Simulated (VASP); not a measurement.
Consider the following.

```
TiS2
1.0
    1.71613    -2.97242     0.00000
    1.71613     2.97242     0.00000
    0.00000     0.00000     5.94253
Ti S
1 2
Cartesian
  1.71613   2.97242   5.94253
  1.71613   0.99081   1.39870
  1.71613  -0.99081   4.54383
```

These are r2SCAN meta-GGA, VASP's PBE PAW potentials (set 64) (plane waves; VASP 6.6.1) values and carry that method's errors. Settings: 520 eV cut-off, 8×8×4 Γ-centred mesh, tetrahedra with Blöchl corrections, potentials Ti_sv S.

Q: The job: TiS2 (1T layered), 3 atoms, r2SCAN, static run, 520 eV, 8×8×4 Γ-centred mesh. Roughly how much core time does it take on a busy server core?

A: About 4 core-minutes (one run on a shared machine, a rough figure). It had 35 irreducible k-points, 16 bands, up to 1653 plane waves and 27 electronic steps.

The compound is TiS2 in the 1T layered structure. It was relaxed first, which changed the volume by +6 %.
